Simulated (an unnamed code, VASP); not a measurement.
# SiSe2 in two plane-wave programs, part 2 of 2

Aim: how closely do two programs agree when they are given the same cell, functional and k mesh? The cell is taken from a series of runs on this material, whose earlier steps may have relaxed, scaled, displaced or heated it; both programs get it as it stands.

VASP 6.6.1 and the unnamed code.

So far: Starting point; VASP: zone-centre phonons, PBE.

### Step 3. The unnamed code: zone-centre phonons, PBE

Level of this step: the unnamed code beside VASP: Kohn-Sham DFT, plane waves, PBE (unnamed code).

The unnamed code runs on its PAW soft_1 files.

The same cell, functional, mesh and smearing now go to the unnamed code, which takes its cutoff from its data sets.

input.yaml reads:

```yaml
crystal:
  lattice:
    - [3.5389911137, 0.0, 0.0]
    - [-1.7694955568, 3.0648562083, 0.0]
    - [0.0, 0.0, 30.46]
  atoms:
    - { symbol: Si, position: [0.3333333333, 0.6666666667, 0.3282994091] }
    - { symbol: Se, position: [0.6666666667, 0.3333333333, 0.3803994622] }
    - { symbol: Se, position: [0.6666666667, 0.3333333333, 0.276199356] }
  periodic: [true, true, false]
kpoints:
  mp_grid: { grid: [15, 15, 1] }
hamiltonian:
  xc: pbe
  pseudopotentials: { kind: paw, paw: { folder: soft_1 } }
scf:
  occupations: { method: methfessel_paxton, width: 0.2 }
output:
  eigenvalues: true
phonons:
  method: dfpt
```

On the command line:

```sh
$ dft run input.yaml --threads 4 --pin off --max-ram 16384MiB --backend cpu --events-out ev --progress --plain --runs-dir out
```

Numbers of over 12 decimals in the logs are rounded to 6 here.

The program printed:

```text
Warning: crystal.symmetry: narrowed to the stabiliser of the run's FFT grids — unitary ops 12 → 6. A phonons.method: dfpt run fills in the rows of the dynamical matrix that it does not solve by its symmetry operations, which is exact only for operations that map its FFT grids onto themselves: filled in by any other, the frequencies could depend on the order in which like atoms are typed, or, by more than the grids' own error, on where the crystal sits among the grids' points. Excluded: 6 operations. The run can therefore solve more perturbations, solve them on more k-points, or both, and cost more. [rest of the remark cut]
Engine: dft, aarch64-unknown-linux-gnu
Pseudopotentials: kind: paw
Pseudopotential: Si, paw, valence charge 4, recommended cutoff 420 eV (normal), soft_1/Si.paw
Pseudopotential: Se, paw, valence charge 16, recommended cutoff 420 eV (normal), soft_1/Se.paw
Functional definition: PBE
  parameter kappa = 0.804
  parameter beta = 0.066725
  exchange = pbe_x(kappa = kappa, mu = beta*pi^2/3)
  correlation = pbe_c(beta = beta)
Crystal: 3 atoms, lattice volume = 330.384 Å³
Basis set: ecut = 420 eV, 6383 PW (Γ), exchange–correlation on 48×48×432 points (8 copies of the dense FFT grid, shifted against one another)
Bands: 22, of which v1, the nominal top of the filled ones, is band 18 counted from 1 (17 counted from 0)
Symmetry: 12 space group operations
k-points: 64 of 225 (irreducible under 2 space group operations, time reversal used)
Non-local potential: Si, projectors of the file, l = 0: 2, l = 1: 2, l = 2: 1
Non-local potential: Se, projectors of the file, l = 0: 2, l = 1: 2, l = 2: 3, l = 3: 1
PAW form: soft (Blöchl's): semilocal exchange-correlation on the pseudo side does not see the compensation charge
PAW one-centre angular grid: Si, 110 points (default); XC on 64 Gauss nodes
PAW one-centre angular grid: Se, 590 points (default); XC on 64 Gauss nodes
Initial density: superposition of atomic densities (neutral atoms: chi_scale 0, normalization atom)
Initial wavefunctions: pseudopotential atomic-orbital guess
Functional: x = pbe(κ = 0.804, μ = 0.219515), c = pbe(β = 0.066725)
iter 1 solved again at ethr=2.02e-3 eV; its pass at ethr=3.10e-3 eV (dr2=7.26e-1 eV) is discarded
SCF iter   1: F=—  HF=-11573.878735 eV  |F-HF|=—  |Δ(HF+E_count)|=         —  Δρ=1.39e-2  dr2=7.34e-1  ethr=2.02e-3  ⟨swp⟩=1.3  Hψ=11730  notcnv=0
preconditioner: auto → LDOS  [metal: Δε(μ)=0.078 eV  Ē_g=9.145 eV  σ=0.200 eV  W_gap=0.32  n_scr=18 (ndim 8)  ℏωp=8.2 eV  f_vac=0.764  D(μ)=1.12/eV (n_scr^D=6)  β→1.0]
SCF iter   2: F=—  HF=-11573.727950 eV  |F-HF|=—  |Δ(HF+E_count)|=   1.51e-1  S|Δr|=    0.00e0  Δρ=3.92e-3  dr2=7.25e-2  ethr=2.02e-3  ⟨swp⟩=3.2  Hψ=2667  notcnv=0
SCF iter   3: F=—  HF=-11573.710904 eV  |F-HF|=—  |Δ(HF+E_count)|=   1.70e-2  S|Δr|=    0.00e0  Δρ=1.38e-3  dr2=1.55e-2  ethr=2.01e-4  ⟨swp⟩=3.9  Hψ=4015  notcnv=0
SCF iter   4: F=—  HF=-11573.705722 eV  |F-HF|=—  |Δ(HF+E_count)|=   5.18e-3  S|Δr|=    0.00e0  Δρ=2.68e-4  dr2=3.97e-4  ethr=4.30e-5  ⟨swp⟩=3.7  Hψ=3153  notcnv=0
SCF iter   5: F=—  HF=-11573.705679 eV  |F-HF|=—  |Δ(HF+E_count)|=   4.36e-5  S|Δr|=    0.00e0  Δρ=6.90e-5  dr2=2.47e-5  ethr=1.10e-6  ⟨swp⟩=3.4  Hψ=2327  notcnv=0
SCF iter   6: F=—  HF=-11573.705693 eV  |F-HF|=—  |Δ(HF+E_count)|=   1.43e-5  S|Δr|=    0.00e0  Δρ=1.61e-5  dr2=1.19e-6  ethr=6.86e-8  ⟨swp⟩=3.9  Hψ=3199  notcnv=0
SCF iter   7: F=—  HF=-11573.705726 eV  |F-HF|=—  |Δ(HF+E_count)|=   3.34e-5  S|Δr|=    0.00e0  Δρ=3.95e-6  dr2=8.06e-8  ethr=3.31e-9  ⟨swp⟩=3.0  Hψ=3129  notcnv=0
SCF iter   8: F=—  HF=-11573.705727 eV  |F-HF|=—  |Δ(HF+E_count)|=   1.56e-7  S|Δr|=    0.00e0  Δρ=8.00e-7  dr2=2.03e-9  ethr=2.24e-10  ⟨swp⟩=3.8  Hψ=3279  notcnv=0
SCF iter   9: F=—  HF=-11573.705727 eV  |F-HF|=—  |Δ(HF+E_count)|=   1.85e-8  S|Δr|=    0.00e0  Δρ=1.58e-7  dr2=7.61e-11  ethr=5.63e-12  ⟨swp⟩=3.8  Hψ=3328  notcnv=0
SCF iter  10: F=-11573.705727 eV  HF=-11573.705727 eV  |F-HF|=1.47e-10  |Δ(HF+E_count)|=   1.13e-9  S|Δr|=    0.00e0  Δρ=2.02e-8  dr2=1.51e-12  ethr=1.00e-12  ⟨swp⟩=13.4  Hψ=9788  notcnv=0
SCF 1 converged in 10 iterations: F = -11573.705727 eV  dr2 = 1.51e-12
  greatest PAW one-centre occupation: 1.000 electrons in one spin orbital (limit 2), on the Se atom at site 2 (counted from 0), in its partial waves of l = 2
DFPT response loops at Γ: preconditioner auto → none (partly filled bands, converged f_vac=0.766); β = 0.50; Broyden in place of MSR1
SCF converged after 10 iterations
Stability not checked: this state was not tested for a lower state beside it, because cold or Methfessel-Paxton smearing, or corrected tetrahedra, fill the levels in a way that the test cannot read (fill_not_monotonic; see scf.lower_state_search)
Free energy (F): -11573.705727 eV
Harris-Foulkes:  -11573.705727 eV  (|F-HF|=1.47e-10)
Internal energy: -11573.705109 eV  (E = F + TS)
E sigma→0 (E₀):  -11573.705572 eV
Entropy (-TS):   -0.000618 eV (-0.206 meV/atom)
Fermi energy:    -5.436426 eV
Step filling:    the computed levels leave a gap of 0.0000 eV = 0.0 smearing widths at the electron count; against every level under it full and every level over it empty, smearing changes F+E_penalty+E_count by -0.960 meV and its σ→0 estimate by -0.805 meV
--- Per-component energies (eV) ---
  E_band       = -1238.792752
  E_kinetic    = 260.183508
  E_local      = -68327.116776  (includes V_loc(G=0)·N_el)
  E_nonlocal   = -687.643313
  E_hartree    = 34060.372057
  E_xc         = -225.229019
  E_vxc        = -226.671670  (∫ρ·V_xc dr)
  E_paw        = -4771.458420  (= ΣΔE_a)
  E_vpaw       = -378.287839  (= ΣTr[D̂ρ^β])
  E_aug_tail   = -0.000733  (compensation charges beyond the density's cutoff)
  E_ewald      = 28117.187587
  E_smearing   = -0.000618  (= −TS)
  E_closure    = -0.000000  (closes the sum)
  Σ components = -11573.705727   (vs F -11573.705727, Δ=0.00e0)
--- Band table (eV; the first three rows and the last of 64) ---
  k-point 0: bands = [... 14 lower, -6.5511, -6.5511, -5.1501, -5.1501, -4.6777, -2.1720, -2.1720, -1.6323]
  k-point 1: bands = [... 14 lower, -7.1323, -6.6655, -5.5284, -5.2168, -4.2576, -2.2845, -2.0222, -1.3381]
  k-point 2: bands = [... 14 lower, -7.4889, -6.9518, -6.2972, -5.3953, -3.8980, -2.3623, -1.6568, -0.8398]
  k-point 63: bands = [... 14 lower, -9.7194, -9.5231, -7.4768, -6.0424, -4.4673, -2.4579, -0.9845, -0.3423]
--- Phonons (Γ-DFPT): 6 representative perturbations + reference, on 64 of 225 k-points (Σ response iterations 26) ---
  ASR residual: 1.674e-5 → 0.000e0 eV/Å²; symmetrization residual: 2.364e-6 eV/Å²
  The last average, over the group as it would stand without the narrowing to the FFT grids, took up to 1.781e-6 eV/Å² of the zone centre's force constants
  ASR residual per site (eV/Å²): 1.09e-5 1.67e-5 1.37e-5
  Γ frequencies (cm⁻¹): -123.12 -123.12 0.00 0.00 0.00 175.69 175.69 226.25 350.86
  non-analytic LO–TO correction: not included (Born effective charges unavailable; polar crystals: no LO–TO splitting at Γ)
```

Run time: 95 s. Hardware: 4 threads of Arm Neoverse V1, shared host; peak memory 1.8 GiB.

The column dr2 measures how far the density is from self-consistency, as an energy; F and HF (Harris–Foulkes) agree once it is small.

### Step 4. Side by side

Known differences besides the potentials themselves: the unnamed code cuts the interaction across the vacuum, VASP repeats the sheet without a dipole correction; the data sets hold 36 valence electrons in the unnamed code (on its PAW soft_1 files) and 16 in VASP; the cutoff is 420 eV in the unnamed code and 500 eV in VASP. Total energies have different zeros and are not compared.

Both answers:

```
                                                   quantity  unnamed   VASP  difference
optical mode 1 to 2 (imaginary, printed as negative) (cm⁻¹)  -123.1  -123.4        +0.3
                                 optical mode 3 to 4 (cm⁻¹)   175.7   176.6     -0.54 %
                                      optical mode 5 (cm⁻¹)   226.2   226.9     -0.27 %
                                      optical mode 6 (cm⁻¹)   350.9   350.5     +0.11 %
```

Modes are paired by rising frequency, not by their patterns, so a pair may set unlike modes beside each other; they are those without the splitting of longitudinal modes. Where the cell holds vacuum, a pressure given here is an average over it and none of the material.

### Step 5. Summary of results

| Property | Result |
| --- | --- |
| r.m.s. difference of the optical zone-centre modes, each program's sorted by frequency (zone-centre phonons, PBE) | 0.64 cm⁻¹ |
| difference in optical mode 3 to 4 (zone-centre phonons, PBE) | -0.5 % |

In words: The r.m.s. difference of the optical zone-centre modes, each program's sorted by frequency is 0.64 cm⁻¹ (zone-centre phonons, PBE). The data sets hold unlike numbers of valence electrons (36 in the unnamed code and 16 in VASP), so part of the differences may come from the potentials. Among the rows given in per cent, the largest difference of the zone-centre phonons, PBE pair is in optical mode 3 to 4, -0.5 %. Such differences can come from data sets, numerical settings and the points named under the comparisons, not from the functional's error against experiment.

[Lines on the potential files, build, host, timing and source positions are cut from VASP's logs without a mark.]

[Logs are printed without paths, hosts, clocks, repeated set-up lines and the standing remarks that a program may print on its own settings, such as how far it seeks lower states.]

[Hosts, paths, dates, database ids (printed as entryN), source tags and the programs' standing remarks are cut or masked in the printed files.]

[VASP runs that did not converge can be left out without a line of their own.]
